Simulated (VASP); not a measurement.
# B2W (P6/mmm) in VASP: a series of runs

The runs below take B2W through single point, relaxation of cell and atoms, with PBEsol.

All numbers are computed with VASP 6.6.1; they aren't measurements. Logs are shortened: lines on timing, memory, paths and dates and some standing lists are left out, and cuts for length are marked.

## 1. The cell of the first run

The structure is hexagonal, space group P6/mmm (No. 191). Conventional cell: a = 3.012 Å, b = 3.012 Å, c = 3.311 Å, α = 90.00°, β = 90.00°, γ = 120.00°. Within 3.4 Å of W (site symmetry 6/mmm) lie 12 B at 2.40 Å and 8 W at 3.01 to 3.31 Å. B (site symmetry -6m2) has 3 B at 1.74 Å within 2.3 Å.

## 2. Single point, PBEsol

Input file INCAR:

```
PREC = Accurate
ENCUT = 500
EDIFF = 1E-6
ISMEAR = 1
SIGMA = 0.05
LREAL = False
LASPH = True
NELM = 120
ALGO = Normal
ISIF = 2
LWAVE = False
LCHARG = False
GGA = PS
NBANDS = 17
GGA_COMPAT = False
```

Input file KPOINTS:

```
Automatic mesh
0
Gamma
  18 18 14
```

Input file POSCAR:

```
B2W
1.0
    3.0122503781      0.0000000000      0.0000000000
   -1.5061251890      2.6086853500      0.0000000000
    0.0000000000      0.0000000000      3.3107944416
W B
1 2
Direct
    0.0000000000      0.0000000000      0.0000000000
    0.3333333333      0.6666666667      0.5000000000
    0.6666666667      0.3333333333      0.5000000000
```

Potentials or basis: VASP PAW PBE potentials, release 64 (W_sv, B).

Launch:

```console
$ cat potpaw_PBE.64/W_sv/POTCAR potpaw_PBE.64/B/POTCAR > POTCAR
$ mpirun -np 1 vasp_std > vasp.out
```

OUTCAR:

```text
PREC = Accurate
   ENCUT = 500
   EDIFF = 1E-6
   ISMEAR = 1
   LREAL = False
   LASPH = True
   NELM = 120
   ISIF = 2
   GGA = PS

 ion  position               nearest neighbor table
   1  0.000  0.000  0.000-   2 2.40   3 2.40   2 2.40   3 2.40   2 2.40   2 2.40   3 2.40   3 2.40
                             3 2.40   3 2.40   2 2.40   2 2.40
   2  0.333  0.667  0.500-   3 1.74   3 1.74   3 1.74   1 2.40   1 2.40   1 2.40   1 2.40   1 2.40
                             1 2.40
   3  0.667  0.333  0.500-   2 1.74   2 1.74   2 1.74   1 2.40   1 2.40   1 2.40   1 2.40   1 2.40
                             1 2.40

  LATTYP: Found a hexagonal cell.
 ALAT       =     3.0122503781
 C/A-ratio  =     1.0991099763

  Lattice vectors:

 A1 = (   3.0122503781,   0.0000000000,   0.0000000000)
 A2 = (  -1.5061251890,   2.6086853500,   0.0000000000)
 A3 = (   0.0000000000,   0.0000000000,   3.3107944416)

Analysis of symmetry for initial positions (statically):
=====================================================================
 Subroutine PRICEL returns:
 Original cell was already a primitive cell.

 Routine SETGRP: Setting up the symmetry group for a
 hexagonal supercell.

 Subroutine GETGRP returns: Found 24 space group operations
 (whereof 24 operations were pure point group operations)
 out of a pool of 24 trial point group operations.

The static configuration has the point symmetry D_6h.

Analysis of symmetry for dynamics (positions and initial velocities):
=====================================================================
 Subroutine PRICEL returns:
 Original cell was already a primitive cell.

 Routine SETGRP: Setting up the symmetry group for a
 hexagonal supercell.

 Subroutine GETGRP returns: Found 24 space group operations
 (whereof 24 operations were pure point group operations)
 out of a pool of 24 trial point group operations.

The dynamic configuration has the point symmetry D_6h.

 Subroutine INISYM returns: Found 24 space group operations
 (whereof 24 operations are pure point group operations),
 and found     1 'primitive' translations

----------------------------------------------------------------------------------------

                                     Primitive cell

  volume of cell :      26.0163

  direct lattice vectors                    reciprocal lattice vectors
     3.012250378  0.000000000  0.000000000     0.331977716  0.191667424  0.000000000
[... 82 lines left out ...]
   ISPIN  =      1    spin polarized calculation?
   LNONCOLLINEAR =      F non collinear calculations
   LSORBIT =      F    spin-orbit coupling
   LASPH  =      T    aspherical Exc in radial PAW
   ENCUT  =  500.0 eV  36.75 Ry    6.06 a.u.   5.49  5.49  6.04*2*pi/ulx,y,z
   NELM   =    120;   NELMIN=  2; NELMDL= -5     # of ELM steps
   EDIFF  = 0.1E-05   stopping-criterion for ELM
   LREAL  =      F    real-space projection
   EDIFFG = 0.1E-04   stopping-criterion for IOM
   NSW    =      0    number of steps for IOM
   IBRION =     -1    ionic relax: 0-MD 1-quasi-New 2-CG
   NFREE  =      0    steps in history (QN), initial steepest desc. (CG)
   ISIF   =      2    stress and relaxation
   ISYM   =      2    0-nonsym 1-usesym 2-fastsym
   POTIM  = 0.5000    time-step for ionic-motion
   TEBEG  =    0.0;   TEEND  =   0.0 temperature during run
   PSTRESS=    0.0 pullay stress
   NELECT =      20.0000    total number of electrons
   NUPDOWN=      -1.0000    fix difference up-down
   EMIN   =  10.00;   EMAX   =-10.00  energy-range for DOS
   EFERMI =   0.00;   METHOD = LEGACY
   ISMEAR =     1;   SIGMA  =   0.05  broadening in eV -4-tet -1-fermi 0-gaus
   EFERMI_NEDOS =   21; number of points for ismear=-14 and -15
   IALGO  =     38    algorithm
   IMIX   =      4    mixing-type and parameters
     AMIX     =   0.40;   BMIX     =  1.00
     AMIX_MAG =   1.60;   BMIX_MAG =  1.00
  volume/ion in A,a.u.               =       8.67        58.52
  Fermi-wavevector in a.u.,A,eV,Ry     =   1.499696  2.834014 30.600692  2.249087
  Thomas-Fermi vector in A             =   2.611292
   LORBIT       =      0    0 simple, 1 ext, 2 COOP (PROOUT), +10 PAW based schemes
   GGA     = PS    functional components
   LHFCALC =     F    Hartree Fock is set to
   AEXX    =    0.0000 exact exchange contribution
   IVDW    =     0    specifies the selected vdW correction
   LEPSILON=     F    determine dielectric tensor
   LRPA    =     F    only Hartree local field effects (RPA)
 non-spin polarized calculation
 Methfessel and Paxton  Order N= 1 SIGMA  =   0.05
  energy-cutoff  :      500.00
  volume of cell :       26.02
 maximum number of plane-waves:       680
 NGX is ok and might be reduce to    24
   NGX = 11   NGY = 11   NGZ = 13

 number of electron      19.9999999 magnetization

 Free energy of the ion-electron system (eV)
  ---------------------------------------------------
  ext. energy  EPLUGINS =         0.00000000
  ---------------------------------------------------
  free energy    TOTEN  =       -28.26603384 eV

  energy without entropy =      -28.26614351  energy(sigma->0) =      -28.26607040

 E-fermi :  12.2111     XC(G=0): -13.7171

 val. band max:       12.2032552740   @ k =   0.2778   0.0556   0.0000
 cond. band min:      12.2227441808   @ k =   0.3333   0.3333   0.1429
 fundamental gap:      0.0194889068
 Fermi energy:        12.2111239701

 k-point     1 :       0.0000    0.0000    0.0000
  band No.  band energies     occupation
      1     -62.8256      2.00000
      2     -27.1699      2.00000
      3     -26.8278      2.00000
      4     -26.8278      2.00000
      5      -3.7610      2.00000
      6       6.4375      2.00000
[... 457 lines left out ...]
      4     -27.0041      2.00000
      5       0.0551      2.00000
      6       2.0039      2.00000
[... 9 lines left out ...]
     16      20.6584      0.00000
     17      24.4630      0.00000

 [... further k-points ...]
[... 5 lines left out ...]
  --------------------------------------------------------------------------------------
  -------------------------------------------------------------------------------------
  Total        0.1368220      0.1368220      0.1552695      0.0000000     -0.0000000      0.0000000
  in kB        8.4260003      8.4260003      9.5620691      0.0000000     -0.0000000      0.0000000
  external PRESSURE =       8.8046899 kB  Pullay stress =       0.0000000 kB

 VOLUME and BASIS-vectors are now :
 -----------------------------------------------------------------------------
  energy-cutoff  :      500.00
  volume of cell :       26.02
      direct lattice vectors                 reciprocal lattice vectors
     3.012250378  0.000000000  0.000000000     0.331977716  0.191667424  0.000000000
    -1.506125189  2.608685350  0.000000000     0.000000000  0.383334847  0.000000000
     0.000000000  0.000000000  3.310794442     0.000000000  0.000000000  0.302042310

 POSITION                                       TOTAL-FORCE (eV/Angst)
 -----------------------------------------------------------------------------------
      0.00000      0.00000      0.00000         0.000000      0.000000      0.000000
     -0.00000      1.73912      1.65540         0.000000      0.000000     -0.000000
      1.50613      0.86956      1.65540        -0.000000      0.000000      0.000000
 -----------------------------------------------------------------------------------
    total drift:                               -0.000000      0.000000      0.000000

  FREE ENERGIE OF THE ION-ELECTRON SYSTEM (eV)
  ---------------------------------------------------
  free  energy   TOTEN  =       -28.2660338357 eV

  energy  without entropy=      -28.2661435141  energy(sigma->0) =      -28.26607040
```

OSZICAR:

```text
N       E                     dE             d eps       ncg     rms          rms(c)
DAV:   1     0.115608963729E+03    0.11561E+03   -0.10042E+04 10088   0.124E+03
DAV:   2    -0.280157885110E+02   -0.14362E+03   -0.13984E+03 11686   0.337E+02
DAV:   3    -0.317649769679E+02   -0.37492E+01   -0.37143E+01 12129   0.507E+01
DAV:   4    -0.317860088685E+02   -0.21032E-01   -0.21016E-01 12251   0.400E+00
DAV:   5    -0.317861296721E+02   -0.12080E-03   -0.12080E-03 12233   0.311E-01    0.307E+01
DAV:   6    -0.283125993079E+02    0.34735E+01   -0.14514E+01 11476   0.261E+01    0.818E+00
DAV:   7    -0.282833311251E+02    0.29268E-01   -0.36712E-01 10813   0.478E+00    0.547E+00
DAV:   8    -0.282662908511E+02    0.17040E-01   -0.15791E-02 12500   0.101E+00    0.133E-01
DAV:   9    -0.282660454329E+02    0.24542E-03   -0.73025E-04 11144   0.182E-01    0.567E-02
DAV:  10    -0.282660336043E+02    0.11829E-04   -0.73769E-05 12079   0.566E-02    0.136E-02
DAV:  11    -0.282660338357E+02   -0.23143E-06   -0.27329E-06 10151   0.150E-02
   1 F= -.28266034E+02 E0= -.28266070E+02  d E =0.109678E-03
```

Run time: 2.1 min. Hardware: 1 thread of Intel Xeon 8259CL, shared host; peak memory 0.23 GiB.

What came out:

```
Free energy            : -28.2660 eV
Pressure               : 0.9 GPa
Band gap on the k mesh : zero (bands 10 and 11 overlap by 3.55 eV)
```

Caveat: the PAW data sets were made with another functional, which shifts forces and pressure a little; spin-orbit coupling is left out, which moves the levels of the heavy elements.

## 3. Single point, PBEsol

Input file INCAR:

```
SYSTEM = B2W
ALGO     = Normal         ! electronic algorithm
EDIFF    = 1E-6           ! SCF threshold, eV
ENCUT    = 500            ! plane-wave cutoff, eV
GGA      = PS             ! functional
GGA_COMPAT= .FALSE.      
ISIF     = 2              ! what is computed and relaxed
ISMEAR   = 1              ! smearing method
LASPH    = .TRUE.         ! aspherical terms in the spheres
LCHARG   = .FALSE.        ! write CHGCAR
LREAL    = .FALSE.        ! projectors in reciprocal space
LWAVE    = .FALSE.        ! write WAVECAR
NBANDS   = 17             ! bands
NELM     = 120            ! most SCF steps
PREC     = Accurate       ! precision mode
SIGMA    = 0.05           ! smearing width, eV
```

Input file KPOINTS:

```
k-points
0
G
  18 18 14
  0 0 0
```

POSCAR is that of step 2.

Potentials or basis: VASP PAW PBE potentials, release 64 (W_sv, B).

Launch:

```console
$ cat potpaw_PBE.64/W_sv/POTCAR potpaw_PBE.64/B/POTCAR > POTCAR
$ mpirun -np 1 vasp_std > vasp.out
```

Run time: 2.4 min. Hardware: 1 thread of Intel Xeon 8259CL, shared host; peak memory 0.23 GiB.

It converged, with:

```
Free energy            : -28.2660 eV
Pressure               : 0.9 GPa
Band gap on the k mesh : zero (bands 10 and 11 overlap by 3.55 eV)
```

Stress tensor (GPa, compression positive):
```
0.84 0.00 0.00
0.00 0.84 0.00
0.00 0.00 0.96
```

Levels at points of the mesh, in eV from the Fermi level:
```tsv
k point	band 8	band 9	band 10	band 11	band 12	band 13
(0.00, 0.00, 0.00)	-5.05	-4.34	0.44	0.44	2.48	2.48
(0.50, 0.00, 0.00)	-5.62	-4.89	-0.62	1.18	2.10	2.79
(0.00, 0.00, 0.50)	-2.46	-2.27	-2.27	-2.24	-2.24	-0.69
(0.50, 0.00, 0.50)	-7.04	-4.63	0.98	2.44	3.45	4.62
```

Caveat: the PAW data sets were made with another functional, which shifts forces and pressure a little; spin-orbit coupling is left out, which moves the levels of the heavy elements.

## 4. Relaxation of cell and atoms, PBEsol

This run uses another cell than the first one, of 8.07 Å³/atom.

Input file INCAR:

```
  PREC = Accurate
  ENCUT = 500
  EDIFF = 1E-7
  ISMEAR = 1
  SIGMA = 0.05
  LREAL = F
  LASPH = T
  NELM = 120
  ALGO = Normal
  ISIF = 3
  LWAVE = F
  LCHARG = F
  GGA = PS
  IBRION = 2
  NSW = 50
  EDIFFG = -0.03
  GGA_COMPAT = F
  NELMIN = 4
```

Input file KPOINTS:

```
regular mesh
0
Gamma
  18 18 14
```

Input file POSCAR:

```
B2W
1.0
    2.9400000000      0.0000000000      0.0000000000
   -1.4700000000      2.5461146871      0.0000000000
    0.0000000000      0.0000000000      3.2340000000
W B
1 2
Direct
    0.0000000000      0.0000000000      0.0000000000
    0.3333333333      0.6666666667      0.5000000000
    0.6666666667      0.3333333333      0.5000000000
```

Launch:

```console
$ cat potpaw_PBE.64/W_sv/POTCAR potpaw_PBE.64/B/POTCAR > POTCAR
$ mpirun -np 1 vasp_std > vasp.out
```

It took 6.6 min on 1 thread of Intel Xeon 8259CL, shared host; peak memory 0.23 GiB.

The run converged. Its results:

* Free energy: -28.2647 eV
* Relaxed volume: 8.70 Å³/atom
* Relaxed cell: a = 3.016 Å, b = 3.016 Å, c = 3.311 Å, α = 90.00°, β = 90.00°, γ = 120.00°
* Space group after relaxing (to 0.1 Å): P6/mmm (No. 191)
* Energy gained by relaxing: 54.4 meV/atom
* Ionic steps: 4
* Pressure after relaxing: -0.1 GPa
* Band gap on the k mesh: zero (bands 10 and 11 overlap by 3.54 eV)

Stress tensor (GPa, compression positive):
```
-0.27  0.00  0.00
 0.00 -0.27  0.00
 0.00  0.00  0.30
```

The path:
```csv
step,energy change (eV),largest force (eV/Å),pressure (GPa),volume (Å³)
1,0.0000,0.0000,29.72,24.21
2,0.2998,0.0000,-35.14,29.84
3,-0.1630,0.0000,-1.03,26.16
4,-0.1633,0.0000,-0.08,26.09
```

Final structure:
```
W B
1.0
     3.01634    0.00000    0.00000
    -1.50817    2.61222    0.00000
     0.00000    0.00000    3.31078
W B
1 2
Direct
  0.00000 0.00000 0.00000
  0.33333 0.66667 0.50000
  0.66667 0.33333 0.50000
```

Levels at points of the mesh, in eV from the Fermi level:
| k point | band 8 | band 9 | band 10 | band 11 | band 12 | band 13 |
| --- | --- | --- | --- | --- | --- | --- |
| (0.00, 0.00, 0.00) | -5.05 | -4.32 | 0.43 | 0.43 | 2.48 | 2.48 |
| (0.50, 0.00, 0.00) | -5.61 | -4.88 | -0.63 | 1.18 | 2.08 | 2.77 |
| (0.00, 0.00, 0.50) | -2.47 | -2.27 | -2.27 | -2.24 | -2.24 | -0.67 |
| (0.50, 0.00, 0.50) | -7.03 | -4.63 | 0.98 | 2.41 | 3.42 | 4.61 |

Caveat: the PAW data sets were made with another functional, which shifts forces and pressure a little; spin-orbit coupling is left out, which moves the levels of the heavy elements.
